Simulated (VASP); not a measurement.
OSZICAR of a VASP run on CsBr (CsCl type):

OSZICAR:
```
       N       E                     dE             d eps       ncg     rms          rms(c)
DAV:   1     0.838762472076E+02    0.83876E+02   -0.58231E+03   480   0.929E+02
DAV:   2    -0.241895005554E+00   -0.84118E+02   -0.79088E+02   704   0.166E+02
DAV:   3    -0.652962843707E+01   -0.62877E+01   -0.62714E+01   600   0.528E+01
DAV:   4    -0.658723516527E+01   -0.57607E-01   -0.57589E-01   544   0.606E+00
DAV:   5    -0.658775981760E+01   -0.52465E-03   -0.52437E-03   600   0.548E-01    0.170E+00
RMM:   6    -0.637892965206E+01    0.20883E+00   -0.28592E-01   480   0.225E+00    0.916E-01
RMM:   7    -0.634705413039E+01    0.31876E-01   -0.29439E-01   480   0.210E+00    0.625E-01
RMM:   8    -0.635163709660E+01   -0.45830E-02   -0.50613E-02   480   0.111E+00    0.283E-01
RMM:   9    -0.634688021930E+01    0.47569E-02   -0.11262E-02   480   0.536E-01    0.128E-01
RMM:  10    -0.634707787639E+01   -0.19766E-03   -0.35743E-03   480   0.248E-01    0.349E-02
RMM:  11    -0.634712752701E+01   -0.49651E-04   -0.32088E-04   473   0.113E-01    0.196E-02
RMM:  12    -0.634711685178E+01    0.10675E-04   -0.71103E-05   390   0.430E-02    0.605E-03
RMM:  13    -0.634711901951E+01   -0.21677E-05   -0.25453E-05   372   0.263E-02
   1 F= -.63471190E+01 E0= -.63471190E+01  d E =-.634712E+01
```

Question: Which electronic solver shows in the log?

Answer: It is blocked Davidson (ALGO = Normal, or the opening steps of other solvers) and then RMM-DIIS (ALGO = Fast or VeryFast). The INCAR had ALGO = Fast.

Question: Can the final energy be trusted as converged?

Answer: Self-consistency was reached. It stopped with EDIFF = 1E-5, NELM = 100, NSW = 20 and EDIFFG = -0.03 after 1 ionic step (PBEsol GGA, plane waves, VASP's PBE PAW potentials (set 64)).

The compound is CsBr in the CsCl type structure. It was relaxed first.
